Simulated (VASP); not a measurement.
OSZICAR of a VASP run on Cs (bcc):

### OSZICAR
```
       N       E                     dE             d eps       ncg     rms          rms(c)
DAV:   1     0.399630728041E+02    0.39963E+02   -0.46934E+03  1664   0.970E+02
DAV:   2     0.174296134799E+01   -0.38220E+02   -0.37652E+02  2384   0.140E+02
DAV:   3     0.109645484763E+01   -0.64651E+00   -0.64007E+00  1824   0.225E+01
DAV:   4     0.109529570390E+01   -0.11591E-02   -0.11589E-02  2720   0.949E-01
DAV:   5     0.109529489719E+01   -0.80671E-06   -0.80607E-06  1864   0.107E-02    0.148E+00
DAV:   6     0.119239219579E+01    0.97097E-01   -0.95328E-02  1760   0.202E+00    0.726E-01
DAV:   7     0.122791833859E+01    0.35526E-01   -0.84305E-02  1936   0.192E+00    0.157E-01
DAV:   8     0.122885783197E+01    0.93949E-03   -0.57685E-04  2224   0.247E-01    0.296E-02
DAV:   9     0.122885643991E+01   -0.13921E-05   -0.39320E-06  2264   0.192E-02    0.113E-02
DAV:  10     0.122885754561E+01    0.11057E-05   -0.42208E-07  1672   0.872E-03    0.499E-04
DAV:  11     0.122885754288E+01   -0.27310E-08   -0.10248E-08  1040   0.105E-03
   1 F= 0.76249957E+01 E0= 0.76251563E+01  d E =0.762500E+01
```

Question: Which electronic solver shows in the log?

Answer: It is blocked Davidson (ALGO = Normal, or the opening steps of other solvers). The INCAR had ALGO = Normal.

Question: Can the final energy be trusted as converged?

Answer: The run converged. It stopped with EDIFF = 1E-6, NELM = 100, NSW = 40 and EDIFFG = -0.02 after 1 ionic step (LDA (Ceperley-Alder, Perdew-Zunger), plane waves, VASP's LDA PAW potentials (set 64)).

The compound is Cs in the bcc structure. This run relaxes it under an external pressure of 45 GPa, so F and E0 in the last line include the PV term (they are enthalpies), unlike the energies in the DAV lines. Bcc is not the stable phase of Cs at this pressure.
